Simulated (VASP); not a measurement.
Input of a VASP 6.6.1 run:

Contents of INCAR:

```
SYSTEM = Ca2Si3H2Ir3W3Cl2
PREC = Accurate ; ENCUT = 520
EDIFF = 1E-7 ; ISMEAR = 0
SIGMA = 0.1 ; LREAL = Auto
LASPH = .True. ; NELM = 100
ALGO = Fast ; ISIF = 2
LWAVE = .False. ; LCHARG = .False.
GGA = PE ; NBANDS = 72
```

KPOINTS

```
Automatic mesh
0
Gamma
  2 4 2
  0 0 0
```

POSCAR

```
Ca2Si3H2Ir3W3Cl2
1.0
    7.3345520000      0.2750070000     -0.2388950000
    0.1426800000      3.6593610000     -0.0688370000
   -0.3107350000     -0.1725800000      9.2460310000
Cl H Ca W Ir Si
2 2 2 3 3 3
Direct
    0.7372816084      0.4374720144      0.1018288984
    0.3728774744      0.9686685273      0.1813984616
    0.9983636828      0.9651919397      0.2680770819
    0.0744389305      0.5232509914     -0.0180003596
    0.1315729375      0.4860011458      0.3141042873
    0.7349906865      0.9302884707      0.3592416971
    0.3583941771      0.8615604541      0.6992909513
    0.8869340016      0.8317350938      0.6469870420
    0.7849048647      0.8508558825      0.9358799699
    0.5630019658      0.3455482923      0.5171191685
    0.0458985895      0.3264396710      0.8059568556
    0.4230753509      0.3434683844      0.9356211243
    0.1703399706      0.3247016260      0.5684387012
    0.6626231370      0.3360934428      0.7542718620
    0.1944864908      0.8303157601      0.9238570903
```

Potentials or basis: VASP PAW PBE potentials, release 64 (Cl, H, Ca_sv, W_sv, Ir, Si).

The run is started by

```bash
$ cat potpaw_PBE.64/Cl/POTCAR potpaw_PBE.64/H/POTCAR potpaw_PBE.64/Ca_sv/POTCAR potpaw_PBE.64/W_sv/POTCAR potpaw_PBE.64/Ir/POTCAR potpaw_PBE.64/Si/POTCAR > POTCAR
$ mpirun -np 1 vasp_std > vasp.out
```

Q: What does it give for the largest force?

A: 4.803 eV/Å.

Q: Estimate the pressure.

A: 3.6 GPa.

Q: Estimate the band gap on the k mesh.

A: None (metal or under the smearing width).

Forces on the atoms (eV/Å):
```
Cl   0.022 -1.477  2.335
Cl   0.067  0.441  1.160
H   -0.370  0.650  0.042
H   -1.080 -0.270  0.568
Ca   0.921  0.141 -3.010
Ca  -0.026 -0.823 -2.778
W    1.108 -1.187 -1.022
W   -0.427 -0.349  0.623
W    1.510  1.908 -4.141
Ir  -1.968  1.606  3.014
Ir  -0.325 -1.138  1.478
Ir  -0.058 -0.938 -2.390
Si  -0.362 -0.018  2.264
Si   0.000  0.450  1.129
Si   0.986  1.005  0.726
```

Caveat: the k mesh is coarse (spacing up to 0.43 Å⁻¹), so the values aren't converged; an odd number of electrons without spin polarisation forces a metal; a magnetic or distorted state may lie lower. The run has no spin-orbit coupling, so splittings on Ir, W are missing.

Cost: the PBE single point behind this (15 atoms in its input) needed 8.8 min on one MPI rank of Intel Xeon Platinum 8488C (Sapphire Rapids). The host was shared, so the time is rough.
